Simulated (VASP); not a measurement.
# Co13Si7 in VASP: notebook, part 2 of 2

VASP 6.6.1. Earlier steps stand in the parts before.

### Step 4. Single point, PBE

The input, INCAR:

```
ALGO     = Normal         # electronic algorithm
EDIFF    = 1E-6           # SCF threshold, eV
ENCUT    = 520            # plane-wave cutoff, eV
GGA      = PE             # functional
ISIF     = 2              # what is computed and relaxed
ISMEAR   = -1             # smearing method
ISYM     = 0            
LASPH    = T              # aspherical terms in the spheres
LCHARG   = T              # write CHGCAR
LELF     = T              # ELF
LREAL    = Auto         
LVHAR    = T            
LWAVE    = F              # write WAVECAR
NBANDS   = 88             # bands
NELM     = 60             # most SCF steps
PREC     = Accurate       # precision mode
SIGMA    = 0.1568         # smearing width, eV
```

The input, KPOINTS:

```
Automatic mesh
0
Gamma
  1 1 1
  0.25 0.25 0.25
```

The input, POSCAR:

```
Co13Si7
1.0
    6.4939510000      0.0105820000      0.2710780000
    0.0105820000      6.2018580000     -0.1606020000
    0.2710780000     -0.1606020000      6.3520220000
Co Si
13 7
Direct
    0.6028351129      0.9567688029      0.2427706715
    0.2704534382      0.1312266031      1.0985398473
    0.5651658938      0.6046606084      0.4765744928
    0.5064166819      0.6699181959      0.9592434946
    0.5942051479      0.2087035366      0.9100420720
    0.1882577832      0.4526574078      0.0136866877
   -0.0960320273      0.1100270382      0.1020775325
    0.8662695644      0.6296972983      0.1665551575
    0.0968581753      0.1298545193      0.7450794054
    0.8453642735      0.3268701211      0.5631917425
    0.2220734563      0.3346511594      0.4240977782
    0.8016708810      0.8573391759      0.7520647830
    0.2625524890      0.9530622175      0.4041224188
    0.1443434509      0.8262304894      1.0140385117
    0.9655234676      0.9638391906      0.4145027097
   -0.0247668403      0.5973005554      0.4942600025
    0.8645489791      0.4407609441      0.8858821460
    0.3962791257      0.4069518212      0.6982654852
    0.4401774208      0.9328814442      0.6828943934
    0.5806851821      0.2957904283      0.2927674930
```

Potentials or basis: VASP PAW PBE potentials, release 64 (Co, Si).

The run is started by

```bash
$ cat potpaw_PBE.64/Co/POTCAR potpaw_PBE.64/Si/POTCAR > POTCAR
$ mpirun -np 1 vasp_std > vasp.out
```

OUTCAR:

```text
EDIFF = 1E-6
   ENCUT = 520
   GGA = PE
   ISIF = 2
   ISMEAR = -1
   ISYM = 0
   LASPH = T
   LREAL = Auto
   NELM = 60
   PREC = Accurate

 ion  position               nearest neighbor table
   1  0.603  0.957  0.243-  20 2.11   7 2.31  13 2.36   4 2.58   8 2.65   2 2.67  15 2.68   5 2.70
                             3 2.70  19 2.92
   2  0.270  0.131  0.099-  14 2.13   6 2.17  13 2.28  11 2.37   7 2.38   5 2.39   9 2.60  20 2.63
[... 296 lines left out ...]
  Total       -3.9374224     -3.1269248     -9.9466055      4.7978712     -0.6131658     -3.0693891
  in kB      -24.7196234    -19.6312197    -62.4460162     30.1216274     -3.8495305    -19.2700032
  external PRESSURE =     -35.5989531 kB  Pullay stress =       0.0000000 kB

 VOLUME and BASIS-vectors are now :
 -----------------------------------------------------------------------------
  energy-cutoff  :      520.00
  volume of cell :      255.20
      direct lattice vectors                 reciprocal lattice vectors
     6.493951000  0.010582000  0.271078000     0.154265436 -0.000433984 -0.006594383
     0.010582000  6.201858000 -0.160602000    -0.000433984  0.161348863  0.004098001
     0.271078000 -0.160602000  6.352022000    -0.006594383  0.004098001  0.157815218

 POSITION                                       TOTAL-FORCE (eV/Angst)
 -----------------------------------------------------------------------------------
      3.99072      5.90113      1.55184         0.191816     -2.102777     -0.402048
      1.78441      0.80088      0.67817         2.101298     -0.077705      0.011257
      3.80575      3.67946      3.08331         0.599155      1.710204     -0.159961
      3.55576      4.00604      6.12282        -0.200157      0.413212     -0.190277
      4.10764      1.15448      5.90816        -0.189623     -0.460584     -0.163082
      1.23104      2.80711      0.06527         0.054081      0.352196     -0.044392
[... 12 lines left out ...]
      3.05348      5.68058      4.30726         1.117170     -0.022379      1.343478
      3.85343      1.79358      1.96957        -0.184295      1.095232     -0.804279
 -----------------------------------------------------------------------------------
    total drift:                               -0.000109      0.000880     -0.000412

  FREE ENERGIE OF THE ION-ELECTRON SYSTEM (eV)
  ---------------------------------------------------
  free  energy   TOTEN  =      -127.4775083995 eV

  energy  without entropy=     -125.1958173783  energy(sigma->0) =     -126.33666289
```

OSZICAR:

```text
N       E                     dE             d eps       ncg     rms          rms(c)
DAV:   1     0.114561518462E+04    0.11456E+04   -0.60233E+04   176   0.192E+03
DAV:   2    -0.768561039349E+01   -0.11533E+04   -0.11251E+04   176   0.431E+02
DAV:   3    -0.136392212116E+03   -0.12871E+03   -0.11371E+03   192   0.171E+02
[... 25 lines left out ...]
DAV:  29    -0.127477543541E+03    0.41013E-03   -0.51295E-04   320   0.211E-01    0.110E-01
DAV:  30    -0.127477512049E+03    0.31492E-04   -0.15513E-04   256   0.808E-02    0.349E-02
DAV:  31    -0.127477510803E+03    0.12463E-05   -0.17967E-05   192   0.274E-02    0.234E-02
DAV:  32    -0.127477508501E+03    0.23016E-05   -0.43488E-06   112   0.231E-02    0.764E-03
DAV:  33    -0.127477508400E+03    0.10148E-06   -0.18762E-06   112   0.972E-03
   1 F= -.12747751E+03 E0= -.12633666E+03  d E =-.228169E+01
```

Wall time 98 s (1 thread of Intel Xeon 6975P-C (Granite Rapids), shared host); peak memory 0.32 GiB.

What came out:

* Free energy: -127.4775 eV
* Pressure: -3.6 GPa
* Largest force: 5.678 eV/Å
* Band gap on the k mesh: zero (an odd number of electrons rules out a gap without spin polarisation)

Forces in eV/Å, atoms in the order of the input:
```
Co   0.192 -2.103 -0.402
Co   2.101 -0.078  0.011
Co   0.599  1.710 -0.160
Co  -0.200  0.413 -0.190
Co  -0.190 -0.461 -0.163
Co   0.054  0.352 -0.044
Co  -0.162  0.723 -0.471
Co  -0.727  1.895  1.036
Co   0.676 -0.189  0.383
Co  -2.956 -4.603 -0.516
Co  -0.553  0.311 -0.717
Co   0.080  0.008  0.130
Co   4.296 -1.484  0.203
Si  -0.268 -1.055 -0.483
Si  -5.530  1.242  0.342
Si   1.927  3.492 -0.229
Si   0.024 -0.643 -0.739
Si  -0.296 -0.605  1.469
Si   1.117 -0.022  1.343
Si  -0.184  1.095 -0.804
```

Caveat: the k points lie up to 1.01 Å⁻¹ apart, too coarse for converged energies and pressures of a metal; the atoms stand as in a frame of molecular dynamics; the run has no spin polarisation. Spin polarisation is off, so any magnetic state and its effect on volume and gap are missing.

### Step 5. Single point, PBE

The input, INCAR:

```
SYSTEM = Co13Si7
PREC = Accurate ; ENCUT = 520
EDIFF = 1E-6 ; ISMEAR = -1
SIGMA = 0.087 ; LREAL = Auto
LASPH = .True. ; NELM = 80
ALGO = Normal ; ISIF = 2
LWAVE = .False. ; LCHARG = .True.
GGA = PE ; LELF = .True.
LVHAR = .True. ; NBANDS = 88
ISYM = 0
```

KPOINTS is that of step 4.

The input, POSCAR:

```
Co13Si7
1.0
    6.4939510000      0.0105820000      0.2710780000
    0.0105820000      6.2018580000     -0.1606020000
    0.2710780000     -0.1606020000      6.3520220000
Co Si
13 7
Direct
    0.5934418235      0.9208580362      0.2314328602
    0.2996762512      0.0990538342      0.1207767550
    0.5301385145      0.6028195362      0.5195457659
    0.4957801192      0.5855979321      0.9669777775
    0.6776371452      0.1792543421      0.8588107982
    0.1164329749      0.4519565032      0.0792589667
    0.9102567562      0.1519552569      0.1244521409
    0.8893605040      0.7428143699      0.1728026771
    0.1087573352      0.1475431218      0.7862751419
    0.8018739787      0.3873928837      0.5465005753
    0.1826838653      0.2764913783      0.4356572587
    0.9086579741      0.8552263560      0.7500705881
    0.3039407944      0.9177084336      0.4630371474
    0.1613028677      0.7812084806     -0.0552485515
    0.9562171529      1.0033215512      0.4369278026
    1.1049250619      0.6150779081      0.5052126498
    0.8864079284      0.4934487782      0.8700029963
    0.4094400638      0.3367797942      0.7228749074
    0.4658828654      0.9111822169      0.7738303002
    0.5929125811      0.2891884893      0.2685778943
```

The run is started by

```bash
$ cat potpaw_PBE.64/Co/POTCAR potpaw_PBE.64/Si/POTCAR > POTCAR
$ mpirun -np 1 vasp_std > vasp.out
```

Run time: 85 s. Hardware: 1 thread of Intel Xeon 6975P-C (Granite Rapids), shared host; peak memory 0.32 GiB.

The run converged. Its results:

```yaml
Free_energy: -127.7971 eV
Pressure: -7.1 GPa
Largest_force: 2.584 eV/Å
Band_gap_on_the_k_mesh: zero (an odd number of electrons rules out a gap without spin polarisation)
```

Forces in eV/Å, atoms in the order of the input:
```
Co  -0.290  0.005 -0.334
Co   0.333  0.013 -1.374
Co  -0.739  0.634 -0.820
Co   0.320  0.468 -0.002
Co  -0.187  0.325  0.934
Co   2.228 -0.884  0.728
Co   0.038 -0.599  0.832
Co  -0.239 -0.627  0.862
Co   0.130  0.890  0.304
Co   1.038 -0.749 -0.278
Co   0.761  1.101 -0.232
Co  -1.711 -1.936  0.073
Co  -0.005 -0.359  0.563
Si   0.656  0.488  1.168
Si  -0.776  0.397 -0.172
Si  -0.141  0.788 -1.033
Si  -1.323 -0.246 -0.118
Si  -0.546 -0.440 -0.241
Si   1.437  0.075 -0.422
Si  -0.984  0.656 -0.437
```

Stress tensor (GPa, compression positive):
```
 -6.73   1.09   1.66
  1.09  -4.29  -0.82
  1.66  -0.82 -10.31
```

Levels at points of the mesh, in eV from the Fermi level:
| k point | band 68 | band 69 | band 70 | band 71 | band 72 | band 73 | band 74 | band 75 | band 76 | band 77 |
| --- | --- | --- | --- | --- | --- | --- | --- | --- | --- | --- |
| (0.25, 0.25, 0.25) | -0.30 | -0.25 | -0.22 | -0.15 | -0.06 | 0.00 | 0.03 | 0.14 | 0.19 | 0.34 |

Caveat: the k points lie up to 1.01 Å⁻¹ apart, too coarse for converged energies and pressures of a metal; the atoms stand as in a frame of molecular dynamics; the run has no spin polarisation.

### Step 6. Single point, PBE

The input, INCAR:

```
SYSTEM = Co13Si7
PREC = Accurate
ENCUT = 520
EDIFF = 1E-6
ISMEAR = -1
SIGMA = 0.087
LREAL = Auto
LASPH = .TRUE.
NELM = 80
ALGO = Normal
ISIF = 2
LWAVE = .FALSE.
LCHARG = .TRUE.
GGA = PE
LELF = .TRUE.
LVHAR = .TRUE.
ISYM = 0
NBANDS = 88
```

KPOINTS is that of step 5.

The input, POSCAR:

```
Co13Si7
1.0
    6.4939510000      0.0105820000      0.2710780000
    0.0105820000      6.2018580000     -0.1606020000
    0.2710780000     -0.1606020000      6.3520220000
Co Si
13 7
Direct
    0.6119427815      0.9363037977      0.2198651134
    0.3281853547      0.0721165304      0.0753187299
    0.5129055600      0.6229498804      0.5399824785
    0.5527730292      0.6191291856      0.9895875326
    0.6471505062      0.2156838690      0.8970552992
    0.2303544369      0.4438334737      0.0759815573
    0.9169307319      0.1906489824      0.1622201338
    0.8989397363      0.6876254146      0.2260417598
    0.0734031238      0.1741644396      0.8014213719
    0.8203658479      0.4219700788      0.4947361809
    0.2193962595      0.2895286532      0.4232901557
    0.8715126294      0.7918980332      0.7461831063
    0.3564147264      0.9660753230      0.5147604082
    0.1374419223      0.8114954099     -0.0400635728
    0.9145427270      1.0786592356      0.5219492970
    1.1646110730      0.6784351045      0.4138497307
    0.8945401696      0.4649108444      0.9374544753
    0.3722940262      0.3448799926      0.7599927545
    0.5190416768      0.9111050204      0.7979381225
    0.5498946919      0.3216552941      0.2836418278
```

Potentials or basis: VASP PAW PBE potentials, release 64 (Co, Si).

The run is started by

```bash
$ cat potpaw_PBE.64/Co/POTCAR potpaw_PBE.64/Si/POTCAR > POTCAR
$ mpirun -np 1 vasp_std > vasp.out
```

OUTCAR:

```text
SYSTEM = Co13Si7
   PREC = Accurate
   ENCUT = 520
   EDIFF = 1E-6
   ISMEAR = -1
   LREAL = Auto
   LASPH = .TRUE.
   NELM = 80
   ISIF = 2
   GGA = PE
   ISYM = 0

 ion  position               nearest neighbor table
   1  0.612  0.936  0.220-   2 2.31  13 2.40   8 2.42  20 2.43   4 2.44   7 2.55   5 2.75  19 2.80
                             3 2.92  15 2.97
   2  0.328  0.072  0.075-  14 2.18  19 2.26   1 2.31   6 2.39   5 2.47  20 2.52  11 2.58   9 2.60
                            18 2.69   7 2.77  13 2.92
   3  0.513  0.623  0.540-  10 2.34  19 2.37  13 2.38  18 2.41  20 2.41  16 2.49   4 2.89   1 2.92
                            11 2.93  12 2.94   8 3.11
[... 295 lines left out ...]
  external PRESSURE =     -91.0033647 kB  Pullay stress =       0.0000000 kB

 VOLUME and BASIS-vectors are now :
 -----------------------------------------------------------------------------
  energy-cutoff  :      520.00
  volume of cell :      255.20
      direct lattice vectors                 reciprocal lattice vectors
     6.493951000  0.010582000  0.271078000     0.154265436 -0.000433984 -0.006594383
     0.010582000  6.201858000 -0.160602000    -0.000433984  0.161348863  0.004098001
     0.271078000 -0.160602000  6.352022000    -0.006594383  0.004098001  0.157815218

 POSITION                                       TOTAL-FORCE (eV/Angst)
 -----------------------------------------------------------------------------------
      4.04343      5.77799      1.41210         0.936748     -0.043123      0.413564
      2.15240      0.43863      0.55581        -0.871876      0.697157      0.627741
      3.48375      3.78215      3.46897        -0.195621     -0.353998     -0.205219
      3.86449      3.68667      6.33629         0.183626     -0.294811      0.106989
      4.44802      1.20042      5.83890         1.346116      0.128801      0.569173
      1.52120      2.74283      0.47380        -1.212372      0.450609      0.810472
[... 12 lines left out ...]
      3.59658      5.52789      5.06290         0.425526     -1.083277     -0.427077
      3.65128      1.95513      1.89911         0.582861      0.142933     -0.660336
 -----------------------------------------------------------------------------------
    total drift:                                0.007199      0.005156      0.002727

  FREE ENERGIE OF THE ION-ELECTRON SYSTEM (eV)
  ---------------------------------------------------
  free  energy   TOTEN  =      -129.2602338007 eV

  energy  without entropy=     -128.4391143357  energy(sigma->0) =     -128.84967407
```

OSZICAR:

```text
N       E                     dE             d eps       ncg     rms          rms(c)
DAV:   1     0.113844877259E+04    0.11384E+04   -0.60199E+04   176   0.192E+03
DAV:   2    -0.126907692023E+02   -0.11511E+04   -0.11224E+04   176   0.429E+02
DAV:   3    -0.135809553445E+03   -0.12312E+03   -0.11066E+03   176   0.169E+02
[... 24 lines left out ...]
DAV:  28    -0.129260329508E+03    0.16292E-03   -0.13446E-04   264   0.122E-01    0.151E-01
DAV:  29    -0.129260238363E+03    0.91146E-04   -0.15092E-04   272   0.116E-01    0.382E-02
DAV:  30    -0.129260235696E+03    0.26664E-05   -0.37456E-05   200   0.396E-02    0.196E-02
DAV:  31    -0.129260233806E+03    0.18899E-05   -0.22002E-06   112   0.126E-02    0.703E-03
DAV:  32    -0.129260233801E+03    0.58244E-08   -0.25010E-06   128   0.786E-03
   1 F= -.12926023E+03 E0= -.12884967E+03  d E =-.821119E+00
```

stdout:

```text
POSCAR found type information on POSCAR CoSi
 POSCAR found :  2 types and      20 ions
 scaLAPACK will be used
 LDA part: xc-table for (Slater+PW92), standard interpolation
 POSCAR, INCAR and KPOINTS ok, starting setup
 FFT: planning ... GRIDC
 FFT: planning ... GRID_SOFT
 FFT: planning ... GRID
 WAVECAR not read
 entering main loop
```

Wall time 99 s (1 thread of Intel Xeon 6975P-C (Granite Rapids), shared host); peak memory 0.32 GiB.

What came out:

```
Free energy            : -129.2602 eV
Pressure               : -9.1 GPa
Largest force          : 1.832 eV/Å
Band gap on the k mesh : zero (an odd number of electrons rules out a gap without spin polarisation)
```

Forces in eV/Å, atoms in the order of the input:
```
Co   0.937 -0.043  0.414
Co  -0.872  0.697  0.628
Co  -0.196 -0.354 -0.205
Co   0.184 -0.295  0.107
Co   1.346  0.129  0.569
Co  -1.212  0.451  0.810
Co   0.243 -0.921  1.557
Co  -1.035  0.616 -0.171
Co  -0.206 -0.734  0.278
Co   0.956  0.233  0.956
Co  -0.793  0.964  0.323
Co  -0.148  0.330 -0.245
Co  -0.579  0.326 -0.983
Si  -0.417 -0.354  0.073
Si  -0.271 -0.977 -1.115
Si   0.516 -0.568  0.849
Si   0.138  1.080 -1.005
Si   0.399  0.360 -1.751
Si   0.426 -1.083 -0.427
Si   0.583  0.143 -0.660
```

Stress tensor (GPa, compression positive):
```
 -8.48  -0.24   0.95
 -0.24  -7.56   0.34
  0.95   0.34 -11.27
```

Caveat: the k points lie up to 1.01 Å⁻¹ apart, too coarse for converged energies and pressures of a metal; the atoms stand as in a frame of molecular dynamics; the run has no spin polarisation. Spin polarisation is off, so any magnetic state and its effect on volume and gap are missing.

### Step 7. Overview

```csv
cell,smearing,gap on the mesh (eV),pressure (GPa),largest force (eV/Å)
"as given, atomic positions A",fermi-dirac 0.1568 eV,none,-3.2,3.42
"as given, atomic positions B",fermi-dirac 0.1568 eV,none,-6.8,4.99
"as given, atomic positions C",fermi-dirac 0.1568 eV,none,-3.6,5.68
"as given, atomic positions D",fermi-dirac 0.087 eV,none,-7.1,2.58
"as given, atomic positions E",fermi-dirac 0.087 eV,none,-9.1,1.83
```

Alike in all rows: task single point; level PBE; potentials or basis VASP PAW PBE potentials, release 64 (Co, Si); no spin polarisation; k mesh 1 × 1 × 1, shifted; cutoff (eV) 520.

Caveats: all runs use coarse meshes; the atoms stand as in a frame of molecular dynamics; the run has no spin polarisation.

Absolute energies hang on the potentials; compare differences alone.
